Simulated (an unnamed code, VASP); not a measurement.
# NiSe2 (2H NiSe2 monolayer) in two plane-wave programs, part 2 of 2

Aim: how closely do two programs agree when they are given the same cell, functional and k mesh? Of the first pair: The structure shown is the start of the unnamed-code relaxation below; VASP solves that cell, so the two are compared at the walk's first step.

VASP 6.6.1 and the unnamed code.

So far: The starting structure; the unnamed code: relaxation, PBE; VASP: single point, PBE, start cell, pair 1.

## Step 3: VASP: single point, PBE, start cell, pair 1 (continued)

Level of this step: PBE, no spin polarisation; plane waves and PAW (Ni, Se) (VASP).

Numbers of over 12 decimals in the logs are rounded to 6 here.

Parts of OUTCAR (step 3):

```text
ion  position               nearest neighbor table
   1  0.000  0.000  0.500-   2 2.39   3 2.39   2 2.39   3 2.39   2 2.39   3 2.39
   2  0.333  0.667  0.598-   1 2.39   1 2.39   1 2.39
   3  0.333  0.667  0.402-   1 2.39   1 2.39   1 2.39

  LATTYP: Found a hexagonal cell.
 ALAT       =     3.1085600000
 C/A-ratio  =     5.1985485241

 Subroutine GETGRP returns: Found 12 space group operations
 (whereof 12 operations were pure point group operations)

The static configuration has the point symmetry D_3h.

 Found      7 irreducible k-points:

   k-points           NKPTS =      7   k-points in BZ     NKDIM =      7   number of bands    NBANDS=     17

   dimension x,y,z NGX =    24 NGY =   24 NGZ =  120
   dimension x,y,z NGXF=    48 NGYF=   48 NGZF=  240

   ENCUT  =  520.0 eV  38.22 Ry    6.18 a.u.   5.78  5.78 30.05*2*pi/ulx,y,z

   NELECT =      22.0000    total number of electrons

 k-points in reciprocal lattice and weights: Automatic mesh
   0.00000000  0.00000000  0.00000000       0.028
   0.16666667 -0.00000000  0.00000000       0.167
   0.33333333 -0.00000000  0.00000000       0.167
   0.50000000 -0.00000000  0.00000000       0.083
   0.16666667  0.16666667  0.00000000       0.167
   0.33333333  0.16666667  0.00000000       0.333
   0.33333333  0.33333333  0.00000000       0.056

 average (electrostatic) potential at core
       1 -92.3501       2 -59.5431       3 -59.5431

 E-fermi :  -0.4368

 k-point     1 :       0.0000    0.0000    0.0000
  band No.  band energies     occupation
    ...
      5      -3.2355      2.00000
      6      -3.2355      2.00000
      7      -3.1006      2.00000
      8      -3.1006      2.00000
      9      -2.8176      2.00000
     10       1.6247      0.00000
     11       1.6247      0.00000
     12       1.7912      0.00000
     13       1.7912      0.00000
     14       3.2792      0.00000
    ...

 k-point     2 :       0.1667   -0.0000    0.0000
  band No.  band energies     occupation
    ...
      5      -3.8489      2.00000
      6      -3.2966      2.00000
      7      -3.0570      2.00000
      8      -2.8475      2.00000
      9      -2.5349      2.00000
     10      -0.3483      0.29108
     11      -0.1070      0.00273
     12       0.8326      0.00000
     13       1.5203      0.00000
     14       3.8684      0.00000
    ...

 k-point     3 :       0.3333   -0.0000    0.0000
  band No.  band energies     occupation
    ...
      7      -3.1059      2.00000
      8      -2.9678      2.00000
      9      -2.5963      2.00000
     10      -1.5770      2.00000
     11      -0.4449      1.08097
     12      -0.3183      0.17094
     13       1.1160      0.00000
     14       4.5056      0.00000
     15       5.4139      0.00000
     16       6.0600      0.00000
    ...

  Total        2.9373203      2.9373204      0.7110543      0.0000000      0.0000000      0.0000000
  in kB       34.7993697     34.7993716      8.4240869      0.0000000      0.0000000      0.0000000
  external PRESSURE =      26.0076094 kB  Pullay stress =       0.0000000 kB

  energy-cutoff  :      520.00
  volume of cell :      135.24
      direct lattice vectors                 reciprocal lattice vectors
     3.108560000  0.000000000  0.000000000     0.321692359  0.185729165  0.000000000
    -1.554280000  2.692092000  0.000000000     0.000000000  0.371458331  0.000000000
     0.000000000  0.000000000 16.160000000     0.000000000  0.000000000  0.061881188

 POSITION                                       TOTAL-FORCE (eV/Angst)
 -----------------------------------------------------------------------------------
      0.00000      0.00000      8.08000         0.000000      0.000000     -0.000000
     -0.00000      1.79473      9.66012        -0.000000      0.000000      0.225328
     -0.00000      1.79473      6.49988        -0.000000     -0.000000     -0.225328
 -----------------------------------------------------------------------------------
    total drift:                                0.000000      0.000001     -0.000000

  FREE ENERGIE OF THE ION-ELECTRON SYSTEM (eV)
  ---------------------------------------------------
  free  energy   TOTEN  =       -12.3462710994 eV

  energy  without entropy=      -12.3004438283  energy(sigma->0) =      -12.32335746

 total charge
# of ion       s       p       d       tot
------------------------------------------
    1        0.438   0.542   8.413   9.394
    2        1.500   2.203   0.066   3.769
    3        1.500   2.203   0.066   3.769
--------------------------------------------------
tot          3.439   4.948   8.545  16.932

[... 3 further parts left out ...]
```

This run has no spin polarisation, so a moment on Ni, if there is one, isn't seen.

## Step 4: Differences

Known differences besides the potentials themselves: the data sets hold 50 valence electrons in the unnamed code (on its PAW soft_1 files) and 22 in VASP; the cutoff is 420 eV in the unnamed code and 520 eV in VASP. Total energies have different zeros and are not compared.

Forces (eV/Å; atoms numbered as in POSCAR):

```
atom       unnamed x, y, z          VASP x, y, z
 Ni1   0.000, 0.000, 0.000   0.000, 0.000, 0.000
 Se2   0.000, 0.000, 0.180   0.000, 0.000, 0.225
 Se3  0.000, 0.000, -0.180  0.000, 0.000, -0.225
```

The forces differ by 21 meV/Å r.m.s., which is 20.0 % of the r.m.s. force of 0.106 eV/Å (both taken over all components). Where the cell holds vacuum, a pressure given here is an average over it and none of the material.

## Step 5: unnamed code: relaxation, PBE

This run makes the geometry at which the two programs are then compared.

The structure compared here is the end of the unnamed-code relaxation.

This is the run of step 2 again, met here at its other cell.

## Step 6: VASP: single point, PBE, cell relaxed in part, pair 2

The same cell, functional, mesh and smearing now go to VASP, with its own data sets.

Input file INCAR:

```
SYSTEM = NiSe2
PREC = Accurate
ENCUT = 600
EDIFF = 1E-06
NELM = 120
ISMEAR = -1
SIGMA = 0.05
LREAL = .FALSE.
ALGO = Normal
GGA = PE
NBANDS = 17
LASPH = .TRUE.
LORBIT = 11
LWAVE = .FALSE.
LCHARG = .FALSE.
ISIF = 2
GGA_COMPAT = .FALSE.
```

Input file POSCAR:

```
NiSe2
1.0
    3.5472935293      0.0000000000      0.0000000000
   -1.7736467647      3.0720463111      0.0000000000
    0.0000000000      0.0000000000     16.1600000000
Ni Se
1 2
Direct
    0.0000000000      0.0000000000      0.5000000000
    0.3333333333      0.6666666667      0.5794501787
    0.3333333333      0.6666666667      0.4205498213
```

Input file KPOINTS:

```
Automatic mesh
0
Gamma
6 6 1
0 0 0
```

PAW data sets: Ni and Se (PBE family, release 64).

Command:

```sh
> mpirun -np 1 vasp_std
```

The program printed:

```text
[... set-up lines as in an earlier step ...]
 entering main loop
       N       E                     dE             d eps       ncg     rms          rms(c)
DAV:   1     0.151550301048E+03    0.15155E+03   -0.89562E+03   238   0.115E+03
DAV:   2     0.325209136421E+01   -0.14830E+03   -0.14341E+03   296   0.230E+02
DAV:   3    -0.135251610761E+02   -0.16777E+02   -0.16502E+02   288   0.837E+01
DAV:   4    -0.139735067802E+02   -0.44835E+00   -0.44653E+00   307   0.152E+01
[...]
DAV:  20    -0.127273056086E+02   -0.12371E-04   -0.64272E-07   204   0.237E-03    0.125E-03
DAV:  21    -0.127273079824E+02   -0.23738E-05   -0.13370E-07   214   0.434E-03    0.240E-04
DAV:  22    -0.127273085052E+02   -0.52275E-06   -0.31473E-08   217   0.962E-04
   1 F= -.12727309E+02 E0= -.12714761E+02  d E =-.250949E-01
```

Hardware: 1 MPI rank of AMD EPYC 7R43 (Zen 3), shared host.

From OUTCAR (step 6):

```text
  Total        0.0469667      0.0469667     -0.0252499     -0.0000000      0.0000000     -0.0000000
  in kB        0.4273019      0.4273019     -0.2297227     -0.0000000      0.0000000     -0.0000000
  external PRESSURE =       0.2082937 kB  Pullay stress =       0.0000000 kB

 POSITION                                       TOTAL-FORCE (eV/Angst)
 -----------------------------------------------------------------------------------
      0.00000      0.00000      8.08000        -0.000000      0.000000      0.000000
     -0.00000      2.04803      9.36391         0.000000     -0.000000     -0.006590
     -0.00000      2.04803      6.79609        -0.000000     -0.000000      0.006590
 -----------------------------------------------------------------------------------
    total drift:                                0.000000     -0.000000     -0.000000

  FREE ENERGIE OF THE ION-ELECTRON SYSTEM (eV)
  ---------------------------------------------------
  free  energy   TOTEN  =       -12.7273085052 eV

  energy  without entropy=      -12.7022136225  energy(sigma->0) =      -12.71476106

[... 1 part as in an earlier step ...]

[... 2 further parts left out ...]
[key lines of the parts left out:]
E-fermi :  -1.0350
```

## Step 7: Side by side

What differs besides the data sets and the points named for the pairs above, as far as they apply: the data sets hold 50 valence electrons in the unnamed code (on its PAW soft_1 files) and 22 in VASP; the cutoff is 420 eV in the unnamed code and 600 eV in VASP; the unnamed code's pressure holds a Pulay correction, VASP's none. Total energies have different zeros and are not compared.

Compared:

```
      quantity  unnamed  VASP  difference
pressure (GPa)   -0.02  0.02       -0.04
```

The largest component of a force difference here is 5 meV/Å. Where the cell holds vacuum, a pressure given here is an average over it and none of the material.

## Step 8: Outcome

```
r.m.s. force difference (single point, PBE, start cell, pair 1)          : 21 meV/Å
difference in pressure (single point, PBE, cell relaxed in part, pair 2) : -0.041 GPa
```

What this shows: The r.m.s. force difference is 21 meV/Å (single point, PBE, start cell, pair 1), beyond the 12 meV/Å picked in this series as the mark of a large difference. The data sets hold unlike numbers of valence electrons (50 in the unnamed code and 22 in VASP), so part of the differences may come from the potentials. What causes the difference of the single point, PBE, start cell, pair 1 pair stays open here. Such differences can come from data sets, numerical settings and the points named under the comparisons, not from the functional's error against experiment.

[Lines on the potential files, build, host, timing and source positions are cut from VASP's logs without a mark.]

[Logs are printed without paths, hosts, clocks, repeated set-up lines and the standing remarks that a program may print on its own settings, such as how far it seeks lower states.]

[Hosts, paths, dates, database ids (printed as entryN), source tags and the programs' standing remarks are cut or masked in the printed files.]

[VASP runs that did not converge can be left out without a line of their own.]
